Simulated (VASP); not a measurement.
Output of a VASP run:

### OSZICAR
```
       N       E                     dE             d eps       ncg     rms          rms(c)
DAV:   1     0.272089567919E+03    0.27209E+03   -0.14645E+04  7798   0.159E+03
DAV:   2     0.142316295767E+02   -0.25786E+03   -0.25393E+03  7874   0.417E+02
DAV:   3    -0.701793513236E+01   -0.21250E+02   -0.20960E+02  9061   0.147E+02
DAV:   4    -0.771504347019E+01   -0.69711E+00   -0.69594E+00  8740   0.297E+01
DAV:   5    -0.774796747221E+01   -0.32924E-01   -0.32923E-01 10453   0.561E+00    0.104E+00
DAV:   6    -0.774579699902E+01    0.21705E-02   -0.14749E-02  5437   0.154E+00
   1 F= -.77457970E+01 E0= -.77458653E+01  d E =0.205047E-03
```

OUTCAR:
```
------------------------ aborting loop because EDIFF is reached ----------------------------------------
  FORCE on cell =-STRESS in cart. coord.  units (eV):
  Direction    XX          YY          ZZ          XY          YZ          ZX
  --------------------------------------------------------------------------------------
  Total        1.7413047      0.1677347      0.5434457      0.0000000      0.0000000     -0.1496788
  in kB       38.3427414      3.6934430     11.9664296      0.0000000      0.0000000     -3.2958584
  external PRESSURE =      18.0008714 kB  Pullay stress =       0.0000000 kB
  volume of cell :       72.76
      direct lattice vectors                 reciprocal lattice vectors
     4.072971000 -2.341857000  0.000000000     0.122760511 -0.213505778 -0.091994055
     4.072971000  2.341857000  0.000000000     0.122760511  0.213505778 -0.091994055
     2.858259000  0.000000000  3.814174000     0.000000000  0.000000000  0.262179963
 POSITION                                       TOTAL-FORCE (eV/Angst)
 -----------------------------------------------------------------------------------
      2.57498      0.00000      0.89252         0.300872      0.000000     -0.145370
      8.47598      0.00000      2.92166        -0.300872      0.000000      0.145370
 -----------------------------------------------------------------------------------
    total drift:                               -0.000026      0.000000     -0.000019
  FREE ENERGIE OF THE ION-ELECTRON SYSTEM (eV)
  ---------------------------------------------------
  free  energy   TOTEN  =        -7.7457969990 eV

  energy  without entropy=       -7.7460020465  energy(sigma->0) =       -7.74586535
```
(Selected blocks of OUTCAR.)

### POSCAR
```
Bi
1
    4.0729710000    -2.3418570000     0.0000000000
    4.0729710000     2.3418570000     0.0000000000
    2.8582590000     0.0000000000     3.8141740000
Bi
2
Direct
  0.2340000000   0.2340000000   0.2340000000
  0.7717410000   0.7717410000   0.7660000000
```

Task: Write an INCAR and KPOINTS that could have produced this output.

Result: Several could match; the one computed here: the input of the run itself, PBE GGA, plane waves, VASP's PBE PAW potentials (set 64).

### INCAR
```
LMAXMIX = 4   # l cut-off of mixed one-centre charges
LASPH = .TRUE.
ISIF = 2   # forces and stress, cell fixed
SIGMA = 0.1   # width (eV)
NELM = 100
ALGO = Normal   # blocked Davidson
GGA = PE   # PBE
SYSTEM = Bi
ISMEAR = 1   # Methfessel-Paxton
EDIFF = 1E-2   # SCF stop (eV)
LCHARG = .FALSE.
PREC = Accurate
LWAVE = .FALSE.
ENCUT = 400   # plane-wave cut-off (eV)
LREAL = .FALSE.   # projection in real space or not
```

**KPOINTS**
```
Automatic mesh
0
Gamma
9 9 9
0 0 0
```

POTCAR, in this order: Bi_d (PBE.64 set). Program: vasp_std.

The compound is Bi in the a7 structure. The cell was not relaxed at this level. The run is one of a series of settings (EDIFF = 1E-2 against the base run), some of them coarse on purpose.
